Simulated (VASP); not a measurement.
Be3Se2O:

```xyz
6
Lattice="4.6030 0.0000 0.0000 -2.3015 3.9863 0.0000 0.0000 0.0000 5.6141" Properties=species:S:1:pos:R:3 pbc="T T T"
Be    2.3015    0.0000    0.0000
Be    1.1507    1.9932    0.0000
Be   -1.1507    1.9932    0.0000
Se    2.3015    1.3288    4.3231
Se    0.0000    2.6575    1.2910
O     0.0000    0.0000    2.8071
```

The cell was built by a generator and needn't be a form met in nature.

| Quantity | Value |
| --- | --- |
| Program | VASP 6.6.1 |
| Task | relaxation of cell and atoms |
| Functional | PBE |
| Potentials or basis | VASP PAW PBE potentials, release 64 (Be, Se, O) |
| Cutoff | 520 eV |
| k mesh | 4 × 4 × 3 |
| Occupations | gaussian, width 0.15 eV |
| Spin | no spin polarisation |

At the start: pressure 22.2 GPa; volume 17.17 Å³/atom.

Task: How do energy, volume and symmetry change on relaxing?

Result: Over 16 steps the energy falls by 449.2 meV/atom and the volume is 17.31 Å³/atom (+0.8 %); space group P-3m1 (No. 164, to 0.05 Å).

The path:
| step | energy change (eV) | largest force (eV/Å) | pressure (GPa) | volume (Å³) |
| --- | --- | --- | --- | --- |
| 1 | 0.0000 | 8.5613 | 22.17 | 103.01 |
| 2 | -0.4130 | 3.2691 | -11.66 | 142.50 |
| 3 | -2.5555 | 0.1875 | -2.70 | 120.08 |
| 4 | -2.5725 | 0.1580 | -1.79 | 118.90 |
| 5 | -2.5749 | 0.3629 | -1.33 | 118.21 |
| 6 | -2.5740 | 0.4610 | -0.95 | 117.90 |
| 7 | -2.5997 | 0.4437 | -0.66 | 115.79 |
| 8 | -2.6569 | 0.3600 | -0.10 | 109.60 |
| 9 | -2.6564 | 0.2031 | 1.20 | 97.88 |
| 10 | -2.6251 | 0.8433 | -1.03 | 98.34 |
| 11 | -2.6623 | 0.1385 | 1.15 | 98.02 |
| 12 | -2.6724 | 0.4638 | -0.60 | 101.11 |
| 13 | -2.6731 | 0.3983 | -0.52 | 100.53 |
| 14 | -2.6844 | 0.2917 | 0.15 | 101.51 |
| 15 | -2.6948 | 0.1079 | -0.13 | 104.49 |
| 16 | -2.6955 | 0.0339 | -0.05 | 103.87 |

Final structure:
```
Be Se O
1.0
     4.48476    0.00000    0.00000
    -2.24238    3.88392    0.00000
     0.00000    0.00000    5.96347
Be Se O
3 2 1
Direct
  0.50000 0.00000 0.00000
  0.50000 0.50000 0.00000
  0.00000 0.50000 0.00000
  0.66667 0.33333 0.71787
  0.33333 0.66667 0.28213
  0.00000 0.00000 0.50000
```

Caveat: the k mesh is coarse (spacing up to 0.39 Å⁻¹), so the values aren't converged; the relaxation stopped at a loose force limit of 0.08 eV/Å, so its end isn't a converged minimum.

Cost: the PBE cell relaxation behind this (6 atoms in its input) took 2.2 min of wall time on one MPI rank of Intel Xeon Platinum 8259CL (Skylake/Cascade Lake). The command was `mpirun -np 1 vasp_std > vasp.out`. The host was shared with other jobs.
